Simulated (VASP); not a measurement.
These are PBE GGA, VASP's PBE PAW potentials (set 64) (plane waves; VASP 6.6.1) values and carry that method's errors.

Input for VASP

INCAR:
```
SYSTEM=Si on Ag
PREC=Normal; ENCUT=350; LREAL=Auto
LASPH=T; SYMPREC=1E-4
EDIFF=1E-5; NELM=100; NELMIN=4
ALGO=Normal; LMAXMIX=4
ISMEAR=1; SIGMA=0.1
GGA=PE
IBRION=2; NSW=120; ISIF=2
EDIFFG=-0.03
LWAVE=T; LCHARG=F
DIPOL=0.5 0.5 0.5
LDIPOL=T; IDIPOL=3
```

### KPOINTS
```
Automatic
0
gamma
  4 4 1
```

**POSCAR**
```
Si on Ag
1.0
  7.6805940000   0.0000000000   0.0000000000
 -3.8402970000   6.6515890000   0.0000000000
  0.0000000000   0.0000000000  31.3391640000
Ag Si
28 24
Cartesian
  0.0000000000   0.0000000000   7.3797504065
  1.6396030839   0.3394300299   9.7697780807
  0.4980117841   1.5861876256  12.1815797892
  0.0000000000   0.0000000000  14.7245721803
 -0.5495112118   2.8508573305   7.3950753956
  1.0858256151   3.1797406561   9.7849871274
 -0.0000038403   4.4343948839  12.2726248367
 -0.5720099240   2.8538253633  14.6738941416
 -1.0966263302   5.7020509666   7.3950753956
  0.5436477918   6.0020711645   9.7849871274
  3.3231545717   0.6215084758  12.1503286475
 -1.0828065822   5.7200514050  14.6738941416
  2.1927483181   1.9036898337   7.3940750715
  3.8403008403   2.2171941161   9.7678197151
  2.7169618842   3.4628987074  12.1503286475
  2.1976980343   1.8422681210  14.4721392069
  1.6461375421   4.7502697029   7.3950753956
  3.3144505090   5.0619361733   9.7697780807
  2.2176122216   6.2897860099  12.1815797892
  1.6548165062   4.7293012317  14.6738941416
  4.9355759551   0.9471306823   7.3940750715
  6.5668374059   1.2502227975   9.7697780807
  5.4807745430   2.5671818175  12.1503286475
  4.9862938644   0.9821281189  14.4721392069
  4.3925667267   3.8007684841   7.3940750715
 -1.6294734058   4.1213661787   9.7849871274
 -2.7156240057   5.4272043645  12.1815797892
  4.3368991002   3.8271927608  14.4721392069
  3.8403008403   2.2171941161  17.6169881458
  1.9121839959   1.0816561032  16.8437272210
  1.9226365443   3.3114722553  20.7819908121
  3.8403008403   2.2171941161  19.9953957249
  1.9136857905   1.1046151967  23.8110732177
  1.9220546460   3.3215883251  23.1724956658
  1.9143622523   5.5559367709  17.6669754223
 -0.0000038403   4.4343948839  16.8302608793
  3.8514564065   0.0093158318  20.7819908121
  1.9162439806   5.5298865243  20.0270975457
 -0.0000038403   4.4343948839  23.8011700356
  3.8429865812   0.0037538588  23.1724956658
  0.0141123161   2.2157344017  17.6669754223
  5.7877564250   1.1151783877  16.8437272210
  5.7467980491   3.3308009129  20.7819908121
 -0.0093887251   2.2271299006  20.0270975457
  5.7671223679   1.1049994331  23.8110732177
  5.7558497716   3.3262468167  23.1724956658
 -1.9284630475   5.5315001759  17.6669754223
  3.8209390582   4.4547611607  16.8437272210
  0.0000000000   0.0000000000  20.7508958460
 -1.9068437346   5.5461549235  20.0270975457
  3.8400713207   4.4419810218  23.8110732177
  0.0000000000   0.0000000000  23.1409604440
```

POTCAR, in this order: Ag Si (PBE.64 set). Program: vasp_std.

The resulting files:

File OSZICAR:
```
...
DAV:   2    -0.197334547200E+03   -0.61887E-02   -0.49244E-02  2200   0.597E-01    0.223E-01
DAV:   3    -0.197336664683E+03   -0.21175E-02   -0.38239E-02  2198   0.496E-01    0.237E-01
DAV:   4    -0.197332506741E+03    0.41579E-02   -0.15087E-02  2248   0.302E-01    0.829E-02
DAV:   5    -0.197332538243E+03   -0.31502E-04   -0.50486E-04  2192   0.135E-01    0.581E-02
DAV:   6    -0.197332435235E+03    0.10301E-03   -0.89365E-04  2150   0.194E-01    0.281E-02
DAV:   7    -0.197332405549E+03    0.29686E-04   -0.17788E-04  2112   0.683E-02    0.949E-03
DAV:   8    -0.197332408640E+03   -0.30905E-05   -0.20765E-05  1392   0.110E-02
  39 F= -.19733241E+03 E0= -.19733651E+03  d E =-.243507E-02
       N       E                     dE             d eps       ncg     rms          rms(c)
DAV:   1    -0.197332091546E+03    0.31400E-03   -0.79759E-01  1936   0.157E+00    0.633E-02
DAV:   2    -0.197333181636E+03   -0.10901E-02   -0.73310E-03  2200   0.229E-01    0.104E-01
DAV:   3    -0.197332863646E+03    0.31799E-03   -0.46675E-03  2174   0.178E-01    0.641E-02
DAV:   4    -0.197332635165E+03    0.22848E-03   -0.12171E-03  1672   0.931E-02    0.328E-02
DAV:   5    -0.197332613807E+03    0.21358E-04   -0.25392E-04  2160   0.430E-02    0.147E-02
DAV:   6    -0.197332614187E+03   -0.38074E-06   -0.90787E-05  1528   0.440E-02
  40 F= -.19733261E+03 E0= -.19733678E+03  d E =-.264062E-02
       N       E                     dE             d eps       ncg     rms          rms(c)
DAV:   1    -0.197333242223E+03   -0.62842E-03   -0.38584E-01  1936   0.109E+00    0.384E-02
DAV:   2    -0.197333542414E+03   -0.30019E-03   -0.27972E-03  2168   0.141E-01    0.383E-02
DAV:   3    -0.197333871252E+03   -0.32884E-03   -0.19241E-03  2206   0.114E-01    0.701E-02
DAV:   4    -0.197333499415E+03    0.37184E-03   -0.12911E-03  1592   0.896E-02    0.207E-02
DAV:   5    -0.197333502850E+03   -0.34353E-05   -0.31339E-05  1592   0.330E-02
  41 F= -.19733350E+03 E0= -.19733763E+03  d E =-.888663E-03
       N       E                     dE             d eps       ncg     rms          rms(c)
DAV:   1    -0.197332819853E+03    0.67956E-03   -0.34414E+00  1936   0.325E+00    0.124E-01
DAV:   2    -0.197336136060E+03   -0.33162E-02   -0.26829E-02  2176   0.468E-01    0.157E-01
DAV:   3    -0.197337563190E+03   -0.14271E-02   -0.20064E-02  2182   0.386E-01    0.182E-01
DAV:   4    -0.197335149739E+03    0.24135E-02   -0.78694E-03  2280   0.182E-01    0.669E-02
DAV:   5    -0.197335283341E+03   -0.13360E-03   -0.39982E-04  1872   0.169E-01    0.626E-02
DAV:   6    -0.197335097822E+03    0.18552E-03   -0.95484E-04  2158   0.158E-01    0.204E-02
DAV:   7    -0.197335098803E+03   -0.98099E-06   -0.12658E-04  2168   0.355E-02    0.827E-03
DAV:   8    -0.197335098372E+03    0.43063E-06   -0.12353E-05  1240   0.145E-02
  42 F= -.19733510E+03 E0= -.19733917E+03  d E =-.248418E-02
       N       E                     dE             d eps       ncg     rms          rms(c)
DAV:   1    -0.197325631315E+03    0.94675E-02   -0.13750E+01  1936   0.649E+00    0.243E-01
DAV:   2    -0.197335666035E+03   -0.10035E-01   -0.98335E-02  2136   0.850E-01    0.201E-01
DAV:   3    -0.197356289845E+03   -0.20624E-01   -0.88414E-02  2334   0.832E-01    0.501E-01
DAV:   4    -0.197334947190E+03    0.21343E-01   -0.68608E-02  2382   0.645E-01    0.128E-01
DAV:   5    -0.197335548724E+03   -0.60153E-03   -0.15310E-03  2200   0.330E-01    0.121E-01
DAV:   6    -0.197334687672E+03    0.86105E-03   -0.33983E-03  2142   0.326E-01    0.327E-02
DAV:   7    -0.197334720455E+03   -0.32783E-04   -0.38685E-04  2168   0.434E-02    0.186E-02
DAV:   8    -0.197334710521E+03    0.99338E-05   -0.34672E-05  1320   0.343E-02
  43 F= -.19733471E+03 E0= -.19733865E+03  d E =-.209633E-02
       N       E                     dE             d eps       ncg     rms          rms(c)
DAV:   1    -0.197331852186E+03    0.28683E-02   -0.54642E+00  1936   0.409E+00    0.150E-01
DAV:   2    -0.197335788614E+03   -0.39364E-02   -0.38633E-02  2144   0.529E-01    0.128E-01
DAV:   3    -0.197343858422E+03   -0.80698E-02   -0.32309E-02  2326   0.497E-01    0.343E-01
DAV:   4    -0.197335529131E+03    0.83293E-02   -0.32008E-02  2376   0.394E-01    0.858E-02
DAV:   5    -0.197335796858E+03   -0.26773E-03   -0.56302E-04  2216   0.208E-01    0.819E-02
DAV:   6    -0.197335390474E+03    0.40638E-03   -0.14840E-03  2182   0.214E-01    0.210E-02
DAV:   7    -0.197335403238E+03   -0.12764E-04   -0.16727E-04  2160   0.283E-02    0.117E-02
DAV:   8    -0.197335399526E+03    0.37121E-05   -0.15188E-05  1248   0.214E-02
  44 F= -.19733540E+03 E0= -.19733947E+03  d E =-.278534E-02
       N       E                     dE             d eps       ncg     rms          rms(c)
DAV:   1    -0.197336217432E+03   -0.81419E-03   -0.12304E+00  1936   0.195E+00    0.769E-02
DAV:   2    -0.197337439289E+03   -0.12219E-02   -0.94260E-03  2112   0.254E-01    0.898E-02
DAV:   3    -0.197338393987E+03   -0.95470E-03   -0.92136E-03  2350   0.228E-01    0.145E-01
DAV:   4    -0.197337045932E+03    0.13481E-02   -0.51173E-03  2512   0.229E-01    0.396E-02
DAV:   5    -0.197337042557E+03    0.33746E-05   -0.34221E-04  1710   0.113E-01    0.324E-02
DAV:   6    -0.197337022654E+03    0.19903E-04   -0.11770E-04  2086   0.552E-02    0.171E-02
DAV:   7    -0.197337016108E+03    0.65458E-05   -0.39935E-05  1384   0.137E-02
  45 F= -.19733702E+03 E0= -.19734103E+03  d E =-.161658E-02
       N       E                     dE             d eps       ncg     rms          rms(c)
DAV:   1    -0.197333595708E+03    0.34269E-02   -0.65279E+00  1936   0.449E+00    0.181E-01
DAV:   2    -0.197341519519E+03   -0.79238E-02   -0.54374E-02  2120   0.605E-01    0.248E-01
DAV:   3    -0.197343551355E+03   -0.20318E-02   -0.51093E-02  2318   0.555E-01    0.305E-01
DAV:   4    -0.197338037692E+03    0.55137E-02   -0.23763E-02  2392   0.500E-01    0.907E-02
DAV:   5    -0.197337973936E+03    0.63756E-04   -0.21316E-03  2158   0.274E-01    0.733E-02
DAV:   6    -0.197337892189E+03    0.81747E-04   -0.53317E-04  2094   0.124E-01    0.478E-02
DAV:   7    -0.197337813389E+03    0.78800E-04   -0.33640E-04  2224   0.383E-02    0.127E-02
DAV:   8    -0.197337811047E+03    0.23421E-05   -0.35244E-05  1616   0.284E-02
  46 F= -.19733781E+03 E0= -.19734174E+03  d E =-.241152E-02
       N       E                     dE             d eps       ncg     rms          rms(c)
DAV:   1    -0.197337590437E+03    0.22295E-03   -0.70134E-01  1936   0.147E+00    0.567E-02
DAV:   2    -0.197338056607E+03   -0.46617E-03   -0.47777E-03  2120   0.191E-01    0.404E-02
DAV:   3    -0.197338051330E+03    0.52777E-05   -0.18864E-04  2142   0.951E-02    0.332E-02
DAV:   4    -0.197338092687E+03   -0.41357E-04   -0.26981E-04  1518   0.893E-02    0.352E-02
DAV:   5    -0.197338092589E+03    0.98349E-07   -0.68279E-04  1536   0.668E-02    0.341E-02
DAV:   6    -0.197338028807E+03    0.63782E-04   -0.18058E-04  1832   0.267E-02    0.673E-03
DAV:   7    -0.197338027537E+03    0.12696E-05   -0.18846E-05  1344   0.242E-02
  47 F= -.19733803E+03 E0= -.19734202E+03  d E =-.262801E-02
       N       E                     dE             d eps       ncg     rms          rms(c)
DAV:   1    -0.197338377837E+03   -0.34903E-03   -0.12037E+00  1936   0.194E+00    0.799E-02
DAV:   2    -0.197339330360E+03   -0.95252E-03   -0.87392E-03  2128   0.246E-01    0.656E-02
DAV:   3    -0.197341674089E+03   -0.23437E-02   -0.10757E-02  2382   0.246E-01    0.192E-01
DAV:   4    -0.197339168311E+03    0.25058E-02   -0.84779E-03  2520   0.245E-01    0.365E-02
DAV:   5    -0.197339217979E+03   -0.49668E-04   -0.38891E-04  1798   0.118E-01    0.327E-02
DAV:   6    -0.197339160188E+03    0.57791E-04   -0.19843E-04  2096   0.854E-02    0.131E-02
DAV:   7    -0.197339161781E+03   -0.15928E-05   -0.39675E-05  1624   0.152E-02
  48 F= -.19733916E+03 E0= -.19734310E+03  d E =-.113424E-02
```

### OUTCAR
```
------------------------ aborting loop because EDIFF is reached ----------------------------------------
  FORCE on cell =-STRESS in cart. coord.  units (eV):
  Direction    XX          YY          ZZ          XY          YZ          ZX
  --------------------------------------------------------------------------------------
  Total        1.6559341      1.6559338     -4.4453190     -0.0000019     -0.0000000      0.0000000
  in kB        1.6570897      1.6570894     -4.4484211     -0.0000019     -0.0000000      0.0000000
  external PRESSURE =      -0.3780807 kB  Pullay stress =       0.0000000 kB
  volume of cell :     1601.06
      direct lattice vectors                 reciprocal lattice vectors
     7.680594000  0.000000000  0.000000000     0.130198263  0.075170008  0.000000000
    -3.840297000  6.651589000  0.000000000     0.000000000  0.150340016  0.000000000
     0.000000000  0.000000000 31.339164000     0.000000000  0.000000000  0.031908956
 POSITION                                       TOTAL-FORCE (eV/Angst)
 -----------------------------------------------------------------------------------
      0.00000      0.00000      7.30480        -0.000000      0.000000     -0.027489
      1.64143      0.32868      9.71688        -0.014053     -0.000723     -0.008922
      0.51709      1.58019     12.13385        -0.012672     -0.002977      0.013896
      0.00000      0.00000     14.67769        -0.000000      0.000000      0.006008
     -0.55668      2.85590      7.31470         0.013567     -0.010564     -0.005845
      1.08739      3.17305      9.72311         0.013397     -0.018334      0.008984
     -0.00000      4.43439     12.18548         0.000000      0.000000      0.017678
     -0.55731      2.86837     14.63828         0.008081     -0.000262      0.011553
     -1.08867      5.70574      7.31470        -0.015932     -0.006467     -0.005845
      0.54866      6.00677      9.72311         0.009179      0.020769      0.008984
      3.31536      0.62922     12.11511         0.002825     -0.012974      0.004498
     -1.07756      5.70004     14.63828        -0.004267     -0.006868      0.011553
      2.19424      1.90766      7.29912         0.000176      0.003744      0.005656
      3.84030      2.21719      9.69807        -0.000000      0.000000     -0.003810
      2.72753      3.46579     12.11511        -0.012648      0.004040      0.004498
      2.19397      1.84740     14.47045         0.003829      0.000147      0.002603
      1.64535      4.74154      7.31470         0.002365      0.017031     -0.005845
      3.30423      5.06573      9.71688         0.006401      0.012532     -0.008922
      2.21326      6.30931     12.13385         0.008914     -0.009486      0.013896
      1.63486      4.73476     14.63828        -0.003814      0.007129      0.011553
      4.93139      0.94644      7.29912        -0.003330     -0.001719      0.005656
      6.57524      1.25718      9.71688         0.007652     -0.011809     -0.008922
      5.47800      2.55658     12.11511         0.009823      0.008934      0.004498
      4.98371      0.97633     14.47045        -0.002042      0.003242      0.002603
      4.39525      3.79749      7.29912         0.003154     -0.002024      0.005656
     -1.63605      4.12336      9.72311        -0.022576     -0.002435      0.008984
     -2.73035      5.41368     12.13385         0.003758      0.012462      0.013896
      4.34321      3.82785     14.47045        -0.001787     -0.003390      0.002603
      3.84030      2.21719     17.66143        -0.000000     -0.000000     -0.005574
      1.90932      1.09543     16.86728         0.004349      0.001587      0.000881
      1.91826      3.32108     20.85815        -0.000779      0.002750      0.008264
      3.84030      2.21719     20.05679        -0.000000     -0.000000      0.001329
      1.89480      1.09453     24.03831         0.001249     -0.001177     -0.016783
      1.98792      3.28688     23.26927         0.006327     -0.002642     -0.005686
      1.91767      5.54285     17.69206        -0.003480     -0.002329     -0.015775
     -0.00000      4.43439     16.83353        -0.000000      0.000000      0.020471
      3.84532      0.00072     20.85815        -0.001992     -0.002050      0.008264
      1.92195      5.53690     20.08307        -0.001459      0.001218     -0.010595
     -0.00000      4.43439     23.45773        -0.000000      0.000000      0.027088
      3.84011      0.07815     23.26927        -0.000875      0.006800     -0.005686
      0.00113      2.21942     17.69206        -0.000277      0.004179     -0.015775
      5.77726      1.10582     16.86728        -0.003549      0.002973      0.000881
      5.75731      3.32979     20.85815         0.002771     -0.000700      0.008264
     -0.00616      2.21868     20.08307         0.001784      0.000654     -0.010595
      5.78530      1.09368     24.03831         0.000395      0.001671     -0.016783
      5.69286      3.28656     23.26927        -0.005452     -0.004158     -0.005686
     -1.91878      5.54090     17.69206         0.003757     -0.001849     -0.015775
      3.83429      4.45035     16.86728        -0.000800     -0.004560      0.000881
      0.00000      0.00000     20.86242        -0.000000      0.000000     -0.005942
     -1.91577      5.54759     20.08307        -0.000325     -0.001872     -0.010595
      3.84078      4.46338     24.03831        -0.001644     -0.000493     -0.016783
      0.00000      0.00000     23.25926        -0.000000      0.000000     -0.007946
 -----------------------------------------------------------------------------------
    total drift:                               -0.000424      0.000215     -0.152375
  FREE ENERGIE OF THE ION-ELECTRON SYSTEM (eV)
  ---------------------------------------------------
  free  energy   TOTEN  =      -197.3391617805 eV

  energy  without entropy=     -197.3509751783  energy(sigma->0) =     -197.34309958

 reached required accuracy - stopping structural energy minimisation
```
(Selected blocks of OUTCAR.)

### CONTCAR
```
Si on Ag
   1.00000000000000
     7.6805940000000001    0.0000000000000000    0.0000000000000000
    -3.8402970000000001    6.6515890000000004    0.0000000000000000
     0.0000000000000000    0.0000000000000000   31.3391640000000002
  Ag              Si
    28    24
Direct
     0.0000000000000000    0.0000000000000000    0.2330884382428001
     0.2384179366301812    0.0494135715780207    0.3100555446471398
     0.1861073614917655    0.2375662810337755    0.3871784939935115
     0.0000000000000000    0.0000000000000000    0.4683497138955406
     0.1421997036334367    0.4293563546141517    0.2334042809917855
     0.3800943280599546    0.4770364313691892    0.3102542331583188
     0.3333330000000032    0.6666669999999968    0.3888259402427566
     0.1430554788489203    0.4312314350782201    0.4670923117307796
     0.2871566509807221    0.8578002963665634    0.2334042809917855
     0.5229635686308108    0.9030578965907637    0.3102542331583188
     0.4789528603798963    0.0945962164358688    0.3865805646005321
     0.2881759562292998    0.8569445211510791    0.4670923117307796
     0.4290851591774099    0.2867971408199413    0.2329072011665426
     0.6666669999999968    0.3333330000000032    0.3094551642127653
     0.6156433559559708    0.5210471396201035    0.3865805646005321
     0.4245203756959946    0.2777387511008839    0.4617368872675892
     0.5706436453858483    0.7128433490192780    0.2334042809917855
     0.8109956348478378    0.7615820633698188    0.3100555446471398
     0.7624337189662245    0.9485410804579898    0.3871784939935115
     0.5687685649217797    0.7118240437707003    0.4670923117307796
     0.7132028591800587    0.1422880183574688    0.2329072011665426
     0.9505864284219793    0.1890043651521622    0.3100555446471398
     0.9054037835641312    0.3843566440440294    0.3865805646005321
     0.7222612488991162    0.1467816246951051    0.4617368872675892
     0.8577119816425313    0.5709148408225898    0.2329072011665426
     0.0969421034092365    0.6199056719400456    0.3102542331583188
     0.0514589195420100    0.8138926385082345    0.3871784939935115
     0.8532183753048947    0.5754796243040051    0.4617368872675892
     0.6666669999999968    0.3333330000000032    0.5635576830757428
     0.3309336222369058    0.1646862845222708    0.5382171678640053
     0.4993996273503752    0.4992913060132412    0.6655618525101024
     0.6666669999999968    0.3333330000000032    0.6399911966441865
     0.3289749723416728    0.1645517707078478    0.7670375110767472
     0.5058986502502286    0.4941494535796511    0.7424980413688312
     0.6663329990925452    0.8333123605351971    0.5645351179386076
     0.3333330000000032    0.6666669999999968    0.5371402723755315
     0.5007086939867584    0.0001083213371340    0.6655618525101024
     0.6664430588517742    0.8324180239849960    0.6408298896420479
     0.3333330000000032    0.6666669999999968    0.7485117625843376
     0.5058505464203489    0.0117491967705792    0.7424980413688312
     0.1669803614426490    0.3336670009074548    0.5645351179386076
     0.8353137154777289    0.1662483377146396    0.5382171678640053
     0.9998916786628655    0.5006003726496240    0.6655618525101024
     0.1659759651332193    0.3335569411482259    0.6408298896420479
     0.8354482292921519    0.1644242016338226    0.7670375110767472
     0.9882508032294209    0.4941013497497712    0.7424980413688312
     0.1666876394648033    0.8330196385573509    0.5645351179386076
     0.8337516622853600    0.6690663777630942    0.5382171678640053
     0.0000000000000000    0.0000000000000000    0.6656979651854342
     0.1675819760150039    0.8340240348667810    0.6408298896420479
     0.8355757983661773    0.6710250276583271    0.7670375110767472
     0.0000000000000000    0.0000000000000000    0.7421785695712855
```

The cell is a stack of two materials on one in-plane lattice.
